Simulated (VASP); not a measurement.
# BIr (Pm-3m) in VASP: a series of runs

The runs below take BIr through single point, relaxation of cell and atoms, with PBE+U, PBE.

Program: VASP 6.6.1. These are calculated values, not measurements. Logs are shortened: lines on timing, memory, paths and dates and some standing lists are left out, and cuts for length are marked.

### 1 The cell of the first run

It takes space group Pm-3m (No. 221, cubic). Conventional cell: a = 2.736 Å, b = 2.736 Å, c = 2.736 Å, α = 90.00°, β = 90.00°, γ = 90.00°. B (site symmetry m-3m) has 8 Ir at 2.37 Å and 6 B at 2.74 Å within 3.1 Å. Ir (site symmetry m-3m) has 8 B at 2.37 Å and 6 Ir at 2.74 Å within 3.1 Å.

### 2 Single point, PBE+U

Input file INCAR:

```
PREC = Accurate ; ENCUT = 500
EDIFF = 1E-6 ; ISMEAR = 0
SIGMA = 0.1 ; LREAL = F
LASPH = T ; NELM = 200
ALGO = Normal ; ISIF = 2
LWAVE = F ; LCHARG = F
LMAXMIX = 4 ; LDAU = T
LDAUTYPE = 2 ; LDAUL = -1 2
LDAUU = 0 2 ; LDAUJ = 0 0
LDAUPRINT = 1 ; GGA = PE
NBANDS = 13 ; GGA_COMPAT = F
```

Input file KPOINTS:

```
Automatic mesh
0
Gamma
  20 20 20
```

Input file POSCAR:

```
BIr
1.0
    2.7359317458      0.0000000000      0.0000000000
    0.0000000000      2.7359317458      0.0000000000
    0.0000000000      0.0000000000      2.7359317458
B Ir
1 1
Direct
    0.5000000000      0.5000000000      0.5000000000
    0.0000000000      0.0000000000      0.0000000000
```

Potentials or basis: VASP PAW PBE potentials, release 64 (B, Ir).

Launch:

```sh
$ cat potpaw_PBE.64/B/POTCAR potpaw_PBE.64/Ir/POTCAR > POTCAR
$ mpirun -np 1 vasp_std > vasp.out
```

OUTCAR:

```text
PREC = Accurate
   ENCUT = 500
   EDIFF = 1E-6
   ISMEAR = 0
   LREAL = F
   LASPH = T
   NELM = 200
   ISIF = 2
   GGA = PE

 ion  position               nearest neighbor table
   1  0.500  0.500  0.500-   2 2.37   2 2.37   2 2.37   2 2.37   2 2.37   2 2.37   2 2.37   2 2.37

   2  0.000  0.000  0.000-   1 2.37   1 2.37   1 2.37   1 2.37   1 2.37   1 2.37   1 2.37   1 2.37

  LATTYP: Found a simple cubic cell.
 ALAT       =     2.7359317458

  Lattice vectors:

 A1 = (   2.7359317458,   0.0000000000,   0.0000000000)
 A2 = (   0.0000000000,   2.7359317458,   0.0000000000)
 A3 = (   0.0000000000,   0.0000000000,   2.7359317458)

Analysis of symmetry for initial positions (statically):
=====================================================================
 Subroutine PRICEL returns:
 Original cell was already a primitive cell.

 Routine SETGRP: Setting up the symmetry group for a
 simple cubic supercell.

 Subroutine GETGRP returns: Found 48 space group operations
 (whereof 48 operations were pure point group operations)
 out of a pool of 48 trial point group operations.

The static configuration has the point symmetry O_h .

Analysis of symmetry for dynamics (positions and initial velocities):
=====================================================================
 Subroutine PRICEL returns:
 Original cell was already a primitive cell.

 Routine SETGRP: Setting up the symmetry group for a
 simple cubic supercell.

 Subroutine GETGRP returns: Found 48 space group operations
 (whereof 48 operations were pure point group operations)
 out of a pool of 48 trial point group operations.

The dynamic configuration has the point symmetry O_h .

 Subroutine INISYM returns: Found 48 space group operations
 (whereof 48 operations are pure point group operations),
 and found     1 'primitive' translations

----------------------------------------------------------------------------------------

                                     Primitive cell

  volume of cell :      20.4793

  direct lattice vectors                    reciprocal lattice vectors
     2.735931746  0.000000000  0.000000000     0.365506194  0.000000000  0.000000000
     0.000000000  2.735931746  0.000000000     0.000000000  0.365506194  0.000000000
     0.000000000  0.000000000  2.735931746     0.000000000  0.000000000  0.365506194

  length of vectors
     2.735931746  2.735931746  2.735931746     0.365506194  0.365506194  0.365506194

  position of ions in fractional coordinates (direct lattice)
     0.500000000  0.500000000  0.500000000
     0.000000000  0.000000000  0.000000000

  ion indices of the primitive-cell ions
   primitive index   ion index
                 1           1
                 2           2

----------------------------------------------------------------------------------------

 KPOINTS: Automatic mesh

Automatic generation of k-mesh.
 Grid dimensions read from file:
 generate k-points for:   20   20   20

 Generating k-lattice:

  Cartesian coordinates                     Fractional coordinates (reciprocal lattice)
     0.018275310  0.000000000  0.000000000     0.050000000  0.000000000  0.000000000
     0.000000000  0.018275310  0.000000000     0.000000000  0.050000000  0.000000000
     0.000000000  0.000000000  0.018275310     0.000000000  0.000000000  0.050000000

  Length of vectors
     0.018275310  0.018275310  0.018275310

  Shift w.r.t. Gamma in fractional coordinates (k-lattice)
     0.000000000  0.000000000  0.000000000

 Subroutine IBZKPT returns following result:
 ===========================================

 Found    286 irreducible k-points:

 Following reciprocal coordinates:
            Coordinates               Weight
  0.000000  0.000000  0.000000      1.000000
  0.050000  0.000000  0.000000      6.000000
  0.100000  0.000000  0.000000      6.000000
  0.150000  0.000000  0.000000      6.000000
  0.200000  0.000000  0.000000      6.000000
  0.250000  0.000000  0.000000      6.000000
[... 16 lines left out ...]
  0.150000  0.100000  0.000000     24.000000
  0.200000  0.100000  0.000000     24.000000
 [... further k-points ...]
   k-points           NKPTS =    286   k-points in BZ     NKDIM =    286   number of bands    NBANDS=     13
   number of dos      NEDOS =    301   number of ions     NIONS =      2
   total plane-waves  NPLWV =   8000
   dimension x,y,z NGX =    20 NGY =   20 NGZ =   20
   dimension x,y,z NGXF=    40 NGYF=   40 NGZF=   40
   ions per type =               1   1
   NGX,Y,Z   is equivalent  to a cutoff of  12.15, 12.15, 12.15 a.u.
   NGXF,Y,Z  is equivalent  to a cutoff of  24.31, 24.31, 24.31 a.u.
 SYSTEM =  unknown system
   PREC   = accura    normal or accurate (medium, high low for compatibility)
   ISTART =      0    job   : 0-new  1-cont  2-samecut
   ICHARG =      2    charge: 1-file 2-atom 10-const
   ISPIN  =      1    spin polarized calculation?
   LNONCOLLINEAR =      F non collinear calculations
   LSORBIT =      F    spin-orbit coupling
   LASPH  =      T    aspherical Exc in radial PAW
   ENCUT  =  500.0 eV  36.75 Ry    6.06 a.u.   4.99  4.99  4.99*2*pi/ulx,y,z
   NELM   =    200;   NELMIN=  2; NELMDL= -5     # of ELM steps
   EDIFF  = 0.1E-05   stopping-criterion for ELM
   LREAL  =      F    real-space projection
   EDIFFG = 0.1E-04   stopping-criterion for IOM
   NSW    =      0    number of steps for IOM
   IBRION =     -1    ionic relax: 0-MD 1-quasi-New 2-CG
   NFREE  =      0    steps in history (QN), initial steepest desc. (CG)
   ISIF   =      2    stress and relaxation
   ISYM   =      2    0-nonsym 1-usesym 2-fastsym
   POTIM  = 0.5000    time-step for ionic-motion
   TEBEG  =    0.0;   TEEND  =   0.0 temperature during run
   PSTRESS=    0.0 pullay stress
   NELECT =      12.0000    total number of electrons
   NUPDOWN=      -1.0000    fix difference up-down
   EMIN   =  10.00;   EMAX   =-10.00  energy-range for DOS
   EFERMI =   0.00;   METHOD = LEGACY
   ISMEAR =     0;   SIGMA  =   0.10  broadening in eV -4-tet -1-fermi 0-gaus
   EFERMI_NEDOS =   21; number of points for ismear=-14 and -15
   IALGO  =     38    algorithm
   IMIX   =      4    mixing-type and parameters
     AMIX     =   0.40;   BMIX     =  1.00
     AMIX_MAG =   1.60;   BMIX_MAG =  1.00
  volume/ion in A,a.u.               =      10.24        69.10
  Fermi-wavevector in a.u.,A,eV,Ry     =   1.369925  2.588782 25.533963  1.876693
  Thomas-Fermi vector in A             =   2.495757
   LORBIT       =      0    0 simple, 1 ext, 2 COOP (PROOUT), +10 PAW based schemes
 LDA+U is selected, type is set to LDAUTYPE =  2
   angular momentum for each species LDAUL =    -1    2
   U (eV)           for each species LDAUU =   0.0  2.0
   J (eV)           for each species LDAUJ =   0.0  0.0
   GGA     = PE    functional components
   LHFCALC =     F    Hartree Fock is set to
   AEXX    =    0.0000 exact exchange contribution
   IVDW    =     0    specifies the selected vdW correction
   LEPSILON=     F    determine dielectric tensor
   LRPA    =     F    only Hartree local field effects (RPA)
 non-spin polarized calculation
 Gauss-broadening in eV      SIGMA  =   0.10
  energy-cutoff  :      500.00
  volume of cell :       20.48
 maximum number of plane-waves:       552
 NGX is ok and might be reduce to    20
   NGX =  9   NGY =  9   NGZ =  9

atom =   2  type =  2  l = 2

 onsite density matrix

spin component  1

  0.7852 -0.0000 -0.0000  0.0000  0.0000
 -0.0000  0.7852 -0.0000 -0.0000 -0.0000
 -0.0000 -0.0000  0.6755 -0.0000  0.0000
  0.0000 -0.0000 -0.0000  0.7852 -0.0000
  0.0000 -0.0000  0.0000 -0.0000  0.6755

spin component  2

  0.7852 -0.0000 -0.0000  0.0000  0.0000
 -0.0000  0.7852 -0.0000 -0.0000 -0.0000
 -0.0000 -0.0000  0.6755 -0.0000  0.0000
  0.0000 -0.0000 -0.0000  0.7852 -0.0000
  0.0000 -0.0000  0.0000 -0.0000  0.6755

 occupancies and eigenvectors

  o =  0.6755  v =  0.0000  0.0000  0.9154  0.0000 -0.4026  0.0000  0.0000  0.0000  0.0000  0.0000      0.0000  0.0000  0.0000  0.0000  0.0000  0.0000  0.0000  0.0000  0.0000  0.0000
  o =  0.6755  v =  0.0000  0.0000  0.0000  0.0000  0.0000  0.0000  0.0000  0.9154  0.0000 -0.4026      0.0000  0.0000  0.0000  0.0000  0.0000  0.0000  0.0000  0.0000  0.0000  0.0000
  o =  0.6755  v =  0.0000  0.0000 -0.4026  0.0000 -0.9154  0.0000  0.0000  0.0000  0.0000  0.0000      0.0000  0.0000  0.0000  0.0000  0.0000  0.0000  0.0000  0.0000  0.0000  0.0000
  o =  0.6755  v =  0.0000  0.0000  0.0000  0.0000  0.0000  0.0000  0.0000 -0.4026  0.0000 -0.9154      0.0000  0.0000  0.0000  0.0000  0.0000  0.0000  0.0000  0.0000  0.0000  0.0000
  o =  0.7852  v =  1.0000  0.0000  0.0000  0.0000  0.0000  0.0000  0.0000  0.0000  0.0000  0.0000      0.0000  0.0000  0.0000  0.0000  0.0000  0.0000  0.0000  0.0000  0.0000  0.0000
  o =  0.7852  v =  0.0000  0.0000  0.0000  0.0000  0.0000  1.0000  0.0000  0.0000  0.0000  0.0000      0.0000  0.0000  0.0000  0.0000  0.0000  0.0000  0.0000  0.0000  0.0000  0.0000
  o =  0.7852  v =  0.0000  0.0000  0.0000  0.0000  0.0000  0.0000 -0.8123  0.0000 -0.5833 -0.0000      0.0000  0.0000  0.0000  0.0000  0.0000  0.0000  0.0000  0.0000  0.0000  0.0000
  o =  0.7852  v =  0.0000 -0.8123  0.0000 -0.5833 -0.0000  0.0000  0.0000  0.0000  0.0000  0.0000      0.0000  0.0000  0.0000  0.0000  0.0000  0.0000  0.0000  0.0000  0.0000  0.0000
  o =  0.7852  v =  0.0000  0.0000  0.0000  0.0000  0.0000  0.0000 -0.5833  0.0000  0.8123  0.0000      0.0000  0.0000  0.0000  0.0000  0.0000  0.0000  0.0000  0.0000  0.0000  0.0000
  o =  0.7852  v =  0.0000 -0.5833  0.0000  0.8123  0.0000  0.0000  0.0000  0.0000  0.0000  0.0000      0.0000  0.0000  0.0000  0.0000  0.0000  0.0000  0.0000  0.0000  0.0000  0.0000

 number of electron      11.9999998 magnetization

 Free energy of the ion-electron system (eV)
  ---------------------------------------------------
  ext. energy  EPLUGINS =         0.00000000
  ---------------------------------------------------
  free energy    TOTEN  =       -13.30662054 eV

  energy without entropy =      -13.30474398  energy(sigma->0) =      -13.30568226

 E-fermi :  10.5829     XC(G=0): -13.5914

 val. band max:       10.5808880990   @ k =   0.2500   0.0500   0.0000
 cond. band min:      10.5887663292   @ k =   0.4000   0.4000   0.3500
 fundamental gap:      0.0078782302
 Fermi energy:        10.5828855813

 k-point     1 :       0.0000    0.0000    0.0000
  band No.  band energies     occupation
      1      -3.7302      2.00000
      2       3.4734      2.00000
      3       3.4734      2.00000
      4       8.9400      2.00000
      5       8.9400      2.00000
      6       8.9400      2.00000
      7      12.0465      0.00000
      8      12.0465      0.00000
      9      12.0465      0.00000
     10      20.6590      0.00000
     11      26.0176      0.00000
     12      26.0176      0.00000
     13      33.3406      0.00000

 k-point     2 :       0.0500    0.0000    0.0000
  band No.  band energies     occupation
      1      -3.6719      2.00000
      2       3.4908      2.00000
      3       3.5042      2.00000
      4       8.7615      2.00000
      5       8.7615      2.00000
      6       8.9472      2.00000
      7      11.9125      0.00000
      8      12.2524      0.00000
      9      12.2524      0.00000
     10      20.7459      0.00000
     11      25.7760      0.00000
     12      26.1434      0.00000
     13      33.2657      0.00000

 k-point     3 :       0.1000    0.0000    0.0000
  band No.  band energies     occupation
      1      -3.4993      2.00000
      2       3.5421      2.00000
      3       3.5857      2.00000
      4       8.3324      2.00000
      5       8.3324      2.00000
      6       8.9681      2.00000
      7      11.5609      0.00000
      8      12.7645      0.00000
      9      12.7645      0.00000
     10      20.9613      0.00000
     11      25.1505      0.00000
     12      26.5071      0.00000
     13      32.4401      0.00000
[... 305 lines left out ...]
 k-point    23 :       0.1500    0.1000    0.0000
  band No.  band energies     occupation
      1      -2.9949      2.00000
      2       3.6973      2.00000
      3       3.8106      2.00000
      4       7.2605      2.00000
      5       7.7415      2.00000
      6       8.6920      2.00000
      7      11.5840      0.00000
      8      13.0380      0.00000
      9      13.8900      0.00000
     10      21.4294      0.00000
     11      24.6650      0.00000
     12      26.7273      0.00000
     13      30.1158      0.00000

 k-point    24 :       0.2000    0.1000    0.0000
  band No.  band energies     occupation
      1      -2.6217      2.00000
      2       3.7580      2.00000
      3       3.9086      2.00000
      4       6.7911      2.00000
      5       7.2893      2.00000
      6       8.7188      2.00000
      7      11.1540      0.00000
      8      13.6880      0.00000
      9      14.5101      0.00000
     10      21.5350      0.00000
     11      23.9662      0.00000
     12      27.3197      0.00000
     13      29.0838      0.00000

 [... further k-points ...]
[... 5 lines left out ...]
  --------------------------------------------------------------------------------------
  -------------------------------------------------------------------------------------
  Total       -0.6328809     -0.6328809     -0.6328809     -0.0000000     -0.0000000     -0.0000000
  in kB      -49.5127210    -49.5127210    -49.5127210     -0.0000000     -0.0000000     -0.0000000
  external PRESSURE =     -49.5127210 kB  Pullay stress =       0.0000000 kB

 VOLUME and BASIS-vectors are now :
 -----------------------------------------------------------------------------
  energy-cutoff  :      500.00
  volume of cell :       20.48
      direct lattice vectors                 reciprocal lattice vectors
     2.735931746  0.000000000  0.000000000     0.365506194  0.000000000  0.000000000
     0.000000000  2.735931746  0.000000000     0.000000000  0.365506194  0.000000000
     0.000000000  0.000000000  2.735931746     0.000000000  0.000000000  0.365506194

 POSITION                                       TOTAL-FORCE (eV/Angst)
 -----------------------------------------------------------------------------------
      1.36797      1.36797      1.36797         0.000000      0.000000      0.000000
      0.00000      0.00000      0.00000         0.000000      0.000000      0.000000
 -----------------------------------------------------------------------------------
    total drift:                                0.000000      0.000000      0.000000

  FREE ENERGIE OF THE ION-ELECTRON SYSTEM (eV)
  ---------------------------------------------------
  free  energy   TOTEN  =       -13.3066205365 eV

  energy  without entropy=      -13.3047439780  energy(sigma->0) =      -13.30568226
```

Wall time 32 s (1 thread of Intel Xeon 6975P-C, shared host); peak memory 0.19 GiB.

What came out:

| Property | Result |
| --- | --- |
| Free energy | -13.3066 eV |
| Pressure | -5.0 GPa |
| Band gap on the k mesh | zero (band 6 reaches 11.21 eV, above the bottom of band 7 at 10.20 eV) |

Eigenvalues of the final occupation matrices:
```
    site  spin  trace               eigenvalues
site 2 d     1   3.71  0.68 0.68 0.79 0.79 0.79
site 2 d     2   3.71  0.68 0.68 0.79 0.79 0.79
```

Caveat: spin-orbit coupling is left out, which moves the levels of the heavy elements; U without spin polarisation on a metal has little footing; the U is typed as a test and isn't derived for this compound.

(Continued in part 2 of 2.)
